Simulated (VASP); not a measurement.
# LaTiO3 (Pm-3m) in VASP: single point with PBEsol+U

Aim: the single point of LaTiO3 with PBEsol+U.

Program: VASP 6.6.1. These are calculated values, not measurements. Logs are shortened: lines on timing, memory, paths and dates and some standing lists are left out, and cuts for length are marked.

### Step 1. The crystal as given

The structure is cubic, space group Pm-3m (No. 221). The conventional cell has a = 3.920 Å, b = 3.920 Å, c = 3.920 Å, α = 90.00°, β = 90.00°, γ = 90.00°. La (site symmetry m-3m) is surrounded by 12 O at 2.77 Å. Ti (site symmetry m-3m) has 6 O at 1.96 Å as nearest neighbours. Around O (site symmetry 4/mmm) lie 2 Ti at 1.96 Å.

Measurements of this composition are mostly on another form, of space group No. 62.

### Step 2. Single point, PBEsol+U, collinear spin, typed start

The input, INCAR:

```
PREC = Accurate
ENCUT = 520
EDIFF = 1E-7
ISMEAR = 0
SIGMA = 0.05
LREAL = F
LASPH = T
NELM = 150
ALGO = Normal
ISIF = 2
LWAVE = F
LCHARG = F
ISPIN = 2
MAGMOM = 0 1 0 0 0
LORBIT = 11
LMAXMIX = 6
LDAU = T
LDAUTYPE = 1
LDAUL = -1 2 -1
LDAUU = 0 4 0
LDAUJ = 0 0.7 0
LDAUPRINT = 1
GGA = PS
NBANDS = 32
```

The input, KPOINTS:

```
Automatic mesh
0
Gamma
  5 5 5
```

The input, POSCAR:

```
LaTiO3
1.0
    3.9200046000      0.0000000000      0.0000000000
    0.0000000000      3.9200046000      0.0000000000
    0.0000000000      0.0000000000      3.9200046000
La Ti O
1 1 3
Direct
    0.0000000000      0.0000000000      0.0000000000
    0.5000000000      0.5000000000      0.5000000000
    0.0000000000      0.5000000000      0.5000000000
    0.5000000000      0.5000000000      0.0000000000
    0.5000000000      0.0000000000      0.5000000000
```

Potentials or basis: VASP PAW PBE potentials, release 64 (La, Ti_sv, O).

The run is started by

```sh
$ cat potpaw_PBE.64/La/POTCAR potpaw_PBE.64/Ti_sv/POTCAR potpaw_PBE.64/O/POTCAR > POTCAR
$ mpirun -np 1 vasp_std > vasp.out
```

OUTCAR:

```text
PREC = Accurate
   ENCUT = 520
   EDIFF = 1E-7
   ISMEAR = 0
   LREAL = F
   LASPH = T
   NELM = 150
   ISIF = 2
   ISPIN = 2
   LORBIT = 11
   GGA = PS

 ion  position               nearest neighbor table
   1  0.000  0.000  0.000-   3 2.77   4 2.77   5 2.77   3 2.77   5 2.77   3 2.77   4 2.77   3 2.77
                             4 2.77   5 2.77   5 2.77   4 2.77
   2  0.500  0.500  0.500-   3 1.96   4 1.96   5 1.96   4 1.96   5 1.96   3 1.96
   3  0.000  0.500  0.500-   2 1.96   2 1.96   1 2.77   1 2.77   1 2.77   1 2.77
   4  0.500  0.500  0.000-   2 1.96   2 1.96   1 2.77   1 2.77   1 2.77   1 2.77
   5  0.500  0.000  0.500-   2 1.96   2 1.96   1 2.77   1 2.77   1 2.77   1 2.77

  LATTYP: Found a simple cubic cell.
 ALAT       =     3.9200046000

  Lattice vectors:

 A1 = (   3.9200046000,   0.0000000000,   0.0000000000)
 A2 = (   0.0000000000,   3.9200046000,   0.0000000000)
 A3 = (   0.0000000000,   0.0000000000,   3.9200046000)

Analysis of symmetry for initial positions (statically):
=====================================================================
 Subroutine PRICEL returns:
 Original cell was already a primitive cell.

 Routine SETGRP: Setting up the symmetry group for a
 simple cubic supercell.

 Subroutine GETGRP returns: Found 48 space group operations
 (whereof 48 operations were pure point group operations)
 out of a pool of 48 trial point group operations.

The static configuration has the point symmetry O_h .

Analysis of symmetry for dynamics (positions and initial velocities):
=====================================================================
 Subroutine PRICEL returns:
 Original cell was already a primitive cell.

 Routine SETGRP: Setting up the symmetry group for a
 simple cubic supercell.

 Subroutine GETGRP returns: Found 48 space group operations
 (whereof 48 operations were pure point group operations)
 out of a pool of 48 trial point group operations.

The dynamic configuration has the point symmetry O_h .

Analysis of structural, dynamic, and magnetic symmetry:
=====================================================================
 Subroutine PRICEL returns:
 Original cell was already a primitive cell.

 Routine SETGRP: Setting up the symmetry group for a
 simple cubic supercell.

 Subroutine GETGRP returns: Found 48 space group operations
 (whereof 48 operations were pure point group operations)
 out of a pool of 48 trial point group operations.

The overall configuration has the point symmetry O_h .

 Subroutine INISYM returns: Found 48 space group operations
 (whereof 48 operations are pure point group operations),
 and found     1 'primitive' translations

----------------------------------------------------------------------------------------

                                     Primitive cell

  volume of cell :      60.2365

  direct lattice vectors                    reciprocal lattice vectors
     3.920004600  0.000000000  0.000000000     0.255101741  0.000000000  0.000000000
     0.000000000  3.920004600  0.000000000     0.000000000  0.255101741  0.000000000
     0.000000000  0.000000000  3.920004600     0.000000000  0.000000000  0.255101741

  length of vectors
     3.920004600  3.920004600  3.920004600     0.255101741  0.255101741  0.255101741

  position of ions in fractional coordinates (direct lattice)
     0.000000000  0.000000000  0.000000000
     0.500000000  0.500000000  0.500000000
     0.000000000  0.500000000  0.500000000
     0.500000000  0.500000000  0.000000000
     0.500000000  0.000000000  0.500000000

  ion indices of the primitive-cell ions
   primitive index   ion index
                 1           1
                 2           2
                 3           3
                 4           4
                 5           5

----------------------------------------------------------------------------------------

 KPOINTS: Automatic mesh

Automatic generation of k-mesh.
 Grid dimensions read from file:
 generate k-points for:    5    5    5

[... 37 lines left out ...]
   NGXF,Y,Z  is equivalent  to a cutoff of  25.45, 25.45, 25.45 a.u.
 SYSTEM =  unknown system
   PREC   = accura    normal or accurate (medium, high low for compatibility)
   ISTART =      0    job   : 0-new  1-cont  2-samecut
   ICHARG =      2    charge: 1-file 2-atom 10-const
   ISPIN  =      2    spin polarized calculation?
   LNONCOLLINEAR =      F non collinear calculations
   LSORBIT =      F    spin-orbit coupling
   LASPH  =      T    aspherical Exc in radial PAW
   ENCUT  =  520.0 eV  38.22 Ry    6.18 a.u.   7.29  7.29  7.29*2*pi/ulx,y,z
   NELM   =    150;   NELMIN=  2; NELMDL= -5     # of ELM steps
   EDIFF  = 0.1E-06   stopping-criterion for ELM
   LREAL  =      F    real-space projection
   EDIFFG = 0.1E-05   stopping-criterion for IOM
   NSW    =      0    number of steps for IOM
   IBRION =     -1    ionic relax: 0-MD 1-quasi-New 2-CG
   NFREE  =      0    steps in history (QN), initial steepest desc. (CG)
   ISIF   =      2    stress and relaxation
   ISYM   =      2    0-nonsym 1-usesym 2-fastsym
   POTIM  = 0.5000    time-step for ionic-motion
   TEBEG  =    0.0;   TEEND  =   0.0 temperature during run
   PSTRESS=    0.0 pullay stress
   NELECT =      41.0000    total number of electrons
   NUPDOWN=      -1.0000    fix difference up-down
   EMIN   =  10.00;   EMAX   =-10.00  energy-range for DOS
   EFERMI =   0.00;   METHOD = LEGACY
   ISMEAR =     0;   SIGMA  =   0.05  broadening in eV -4-tet -1-fermi 0-gaus
   EFERMI_NEDOS =   21; number of points for ismear=-14 and -15
   IALGO  =     38    algorithm
   IMIX   =      4    mixing-type and parameters
     AMIX     =   0.40;   BMIX     =  1.00
     AMIX_MAG =   1.60;   BMIX_MAG =  1.00
  volume/ion in A,a.u.               =      12.05        81.30
  Fermi-wavevector in a.u.,A,eV,Ry     =   1.440068  2.721333 28.215689  2.073795
  Thomas-Fermi vector in A             =   2.558853
   LORBIT       =     11    0 simple, 1 ext, 2 COOP (PROOUT), +10 PAW based schemes
 LDA+U is selected, type is set to LDAUTYPE =  1
   angular momentum for each species LDAUL =    -1    2   -1
   U (eV)           for each species LDAUU =   0.0  4.0  0.0
   J (eV)           for each species LDAUJ =   0.0  0.7  0.0
   GGA     = PS    functional components
   LHFCALC =     F    Hartree Fock is set to
   AEXX    =    0.0000 exact exchange contribution
   IVDW    =     0    specifies the selected vdW correction
   LEPSILON=     F    determine dielectric tensor
   LRPA    =     F    only Hartree local field effects (RPA)
 spin polarized calculation
 Gauss-broadening in eV      SIGMA  =   0.05
  energy-cutoff  :      520.00
  volume of cell :       60.24
 maximum number of plane-waves:      1647
 NGX is ok and might be reduce to    30
   NGX = 15   NGY = 15   NGZ = 15

 number of electron      41.0000000 magnetization       1.0000000

atom =   2  type =  2  l = 2

 onsite density matrix

spin component  1

  0.0907 -0.0000 -0.0000  0.0000 -0.0000
 -0.0000  0.0907 -0.0000 -0.0000 -0.0000
 -0.0000 -0.0000  0.2124 -0.0000 -0.0000
  0.0000 -0.0000 -0.0000  0.0907  0.0000
 -0.0000 -0.0000 -0.0000  0.0000  0.2124

spin component  2

  0.2530  0.0000 -0.0000 -0.0000 -0.0000
  0.0000  0.2530 -0.0000 -0.0000  0.0000
 -0.0000 -0.0000  0.2164 -0.0000 -0.0000
 -0.0000 -0.0000 -0.0000  0.2530  0.0000
 -0.0000  0.0000 -0.0000  0.0000  0.2164

 occupancies and eigenvectors

  o =  0.0907  v =  1.0000  0.0000  0.0000  0.0000  0.0000  0.0000  0.0000  0.0000  0.0000  0.0000      0.0000  0.0000  0.0000  0.0000  0.0000  0.0000  0.0000  0.0000  0.0000  0.0000
  o =  0.0907  v =  0.0000  0.0750  0.0000 -0.9972 -0.0000  0.0000  0.0000  0.0000  0.0000  0.0000      0.0000  0.0000  0.0000  0.0000  0.0000  0.0000  0.0000  0.0000  0.0000  0.0000
  o =  0.0907  v =  0.0000 -0.9972  0.0000 -0.0750 -0.0000  0.0000  0.0000  0.0000  0.0000  0.0000      0.0000  0.0000  0.0000  0.0000  0.0000  0.0000  0.0000  0.0000  0.0000  0.0000
  o =  0.2124  v =  0.0000  0.0000  1.0000  0.0000 -0.0048  0.0000  0.0000  0.0000  0.0000  0.0000      0.0000  0.0000  0.0000  0.0000  0.0000  0.0000  0.0000  0.0000  0.0000  0.0000
  o =  0.2124  v =  0.0000  0.0000 -0.0048  0.0000 -1.0000  0.0000  0.0000  0.0000  0.0000  0.0000      0.0000  0.0000  0.0000  0.0000  0.0000  0.0000  0.0000  0.0000  0.0000  0.0000
  o =  0.2164  v =  0.0000  0.0000  0.0000  0.0000  0.0000  0.0000  0.0000  1.0000 -0.0000  0.0003      0.0000  0.0000  0.0000  0.0000  0.0000  0.0000  0.0000  0.0000  0.0000  0.0000
  o =  0.2164  v =  0.0000  0.0000  0.0000  0.0000  0.0000  0.0000 -0.0000 -0.0003 -0.0000  1.0000      0.0000  0.0000  0.0000  0.0000  0.0000  0.0000  0.0000  0.0000  0.0000  0.0000
  o =  0.2530  v =  0.0000  0.0000  0.0000  0.0000  0.0000  1.0000  0.0000  0.0000  0.0000  0.0000      0.0000  0.0000  0.0000  0.0000  0.0000  0.0000  0.0000  0.0000  0.0000  0.0000
  o =  0.2530  v =  0.0000  0.0000  0.0000  0.0000  0.0000  0.0000  0.9299 -0.0000  0.3678  0.0000      0.0000  0.0000  0.0000  0.0000  0.0000  0.0000  0.0000  0.0000  0.0000  0.0000
  o =  0.2530  v =  0.0000  0.0000  0.0000  0.0000  0.0000  0.0000  0.3678 -0.0000 -0.9299 -0.0000      0.0000  0.0000  0.0000  0.0000  0.0000  0.0000  0.0000  0.0000  0.0000  0.0000

 number of electron      40.9999999 magnetization      -0.7306772

 Free energy of the ion-electron system (eV)
  ---------------------------------------------------
  ext. energy  EPLUGINS =         0.00000000
  ---------------------------------------------------
  free energy    TOTEN  =       -43.19636662 eV

  energy without entropy =      -43.19533201  energy(sigma->0) =      -43.19584932

 E-fermi :  10.9393     XC(G=0): -11.9654

 val. band max:       10.8734096453   @ k =   0.4000   0.0000   0.0000
 cond. band min:      10.9490641128   @ k =   0.2000   0.2000   0.2000
 fundamental gap:      0.0756544675
 Fermi energy:        10.9392730414

 spin component 1

 k-point     1 :       0.0000    0.0000    0.0000
  band No.  band energies     occupation
      1     -47.5577      1.00000
      2     -23.9825      1.00000
      3     -23.9825      1.00000
      4     -23.9825      1.00000
      5     -23.0698      1.00000
      6      -9.9355      1.00000
[... 339 lines left out ...]
     31      13.8581      0.00000
     32      13.8581      0.00000
 Fermi energy:        10.9392730414

 spin component 2

 k-point     1 :       0.0000    0.0000    0.0000
  band No.  band energies     occupation
      1     -48.0506      1.00000
      2     -24.4737      1.00000
      3     -24.4737      1.00000
      4     -24.4737      1.00000
      5     -23.1374      1.00000
      6      -9.9481      1.00000
[... 339 lines left out ...]
     31      13.1915      0.00000
     32      13.1915      0.00000

------------------------ aborting loop because EDIFF is reached ----------------------------------------

  FORCE on cell =-STRESS in cart. coord.  units (eV):
  Direction    XX          YY          ZZ          XY          YZ          ZX
  --------------------------------------------------------------------------------------
  -------------------------------------------------------------------------------------
  Total        0.8839998      0.8839998      0.8839998      0.0000000     -0.0000000      0.0000000
  in kB       23.5127286     23.5127286     23.5127286      0.0000000     -0.0000000      0.0000000
  external PRESSURE =      23.5127286 kB  Pullay stress =       0.0000000 kB

 VOLUME and BASIS-vectors are now :
 -----------------------------------------------------------------------------
  energy-cutoff  :      520.00
  volume of cell :       60.24
      direct lattice vectors                 reciprocal lattice vectors
     3.920004600  0.000000000  0.000000000     0.255101741  0.000000000  0.000000000
     0.000000000  3.920004600  0.000000000     0.000000000  0.255101741  0.000000000
     0.000000000  0.000000000  3.920004600     0.000000000  0.000000000  0.255101741

 POSITION                                       TOTAL-FORCE (eV/Angst)
 -----------------------------------------------------------------------------------
      0.00000      0.00000      0.00000         0.000000      0.000000      0.000000
      1.96000      1.96000      1.96000         0.000000      0.000000      0.000000
      0.00000      1.96000      1.96000         0.000000      0.000000      0.000000
      1.96000      1.96000      0.00000         0.000000      0.000000      0.000000
      1.96000      0.00000      1.96000         0.000000      0.000000      0.000000
 -----------------------------------------------------------------------------------
    total drift:                                0.000000      0.000000     -0.000000

  FREE ENERGIE OF THE ION-ELECTRON SYSTEM (eV)
  ---------------------------------------------------
  free  energy   TOTEN  =       -43.1963666191 eV

  energy  without entropy=      -43.1953320116  energy(sigma->0) =      -43.19584932

 total charge

# of ion       s       p       d       f       tot
--------------------------------------------------
    1        2.010   5.660   0.531   0.244   8.445
    2        2.225   6.312   1.857   0.000  10.394
    3        1.558   3.480   0.000   0.000   5.039
    4        1.558   3.480   0.000   0.000   5.039
    5        1.558   3.480   0.000   0.000   5.039
--------------------------------------------------
tot          8.910  22.413   2.388   0.244  33.955

 magnetization (x)

# of ion       s       p       d       f       tot
--------------------------------------------------
    1       -0.003   0.002  -0.059  -0.065  -0.124
    2       -0.004  -0.005  -0.492   0.000  -0.501
    3        0.000   0.016   0.000   0.000   0.016
    4        0.000   0.016   0.000   0.000   0.016
    5        0.000   0.016   0.000   0.000   0.016
--------------------------------------------------
tot         -0.006   0.044  -0.551  -0.065  -0.577
```

Run time: 66 s. Hardware: 1 thread of AMD EPYC 7R43 (Zen 3), shared host; peak memory 0.18 GiB.

What came out:

* Free energy: -43.1964 eV
* Pressure: 2.4 GPa
* Band gap on the k mesh: none (metal or under the smearing width)
* Net moment: -0.73 μB per cell
* Site moments: La -0.12; Ti -0.50; O +0.02 μB
* Valence electrons inside the program's atomic spheres: La 8.45; Ti 10.39; O 5.04

Eigenvalues of the final occupation matrices:
| site | spin | trace | eigenvalues |
| --- | --- | --- | --- |
| site 2 d | 1 | 0.70 | 0.09 0.09 0.09 0.21 0.21 |
| site 2 d | 2 | 1.19 | 0.22 0.22 0.25 0.25 0.25 |

Caveat: the PAW data sets were made with another functional, which shifts forces and pressure a little. The state reached can hang on the start; a lower one may exist.
